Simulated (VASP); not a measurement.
These are LDA (Ceperley-Alder, Perdew-Zunger), VASP's LDA PAW potentials (set 64) (plane waves; VASP 6.6.1) values and carry that method's errors.

The input files of a VASP run:

INCAR:
```
SYSTEM = MgSe
PREC = Accurate
ENCUT = 500
EDIFF = 1E-6
NELM = 100
ALGO = Normal
LREAL = .FALSE.
LASPH = .TRUE.
ISMEAR = 0
SIGMA = 0.05
LMAXMIX = 4
LWAVE = .FALSE.
LCHARG = .FALSE.
IBRION = 2
ISIF = 3
NSW = 40
EDIFFG = -0.02
PSTRESS = 100
```

### KPOINTS
```
K-points
0
gamma
 9 9 9
0 0 0
```

### POSCAR
```
MgSe
1
    0.0000000000     2.5930571468     2.5930571468
    2.5930571468    -0.0000000000     2.5930571468
    2.5930571468     2.5930571468     0.0000000000
Mg Se
1 1
Direct
  0.0000000000   0.0000000000   0.0000000000
  0.5000000000   0.5000000000   0.5000000000
```

POTCAR, in this order: Mg Se (LDA.64 set). Program: vasp_std.

Task: What does the run give for the energy per atom (σ→0), without the pressure–volume term?

Result: 
```yaml
energy per atom (σ→0): -4.242 eV/atom
```

**OSZICAR**
```
...
DAV:   5    -0.878977299471E+01   -0.70606E-06   -0.70606E-06   688   0.229E-02    0.344E+00
DAV:   6    -0.853651178486E+01    0.25326E+00   -0.49098E-01   600   0.340E+00    0.222E+00
DAV:   7    -0.848727779028E+01    0.49234E-01   -0.20930E-01   712   0.228E+00    0.102E+00
DAV:   8    -0.848458545111E+01    0.26923E-02   -0.61050E-03   608   0.531E-01    0.209E-01
DAV:   9    -0.848454998132E+01    0.35470E-04   -0.11055E-04   784   0.753E-02    0.116E-01
DAV:  10    -0.848454493586E+01    0.50455E-05   -0.51333E-05   696   0.374E-02    0.265E-02
DAV:  11    -0.848454451998E+01    0.41587E-06   -0.14242E-06   576   0.795E-03
   1 F= -.63080595E+01 E0= -.63080595E+01  d E =-.630806E+01
```

The compound is MgSe in the rock salt structure. It was relaxed first under an external pressure of 10 GPa. With PSTRESS set, F and E0 in the last line of OSZICAR include the pressure–volume term, so they are enthalpies per cell; the energy itself is that of the last DAV line, for two atoms.
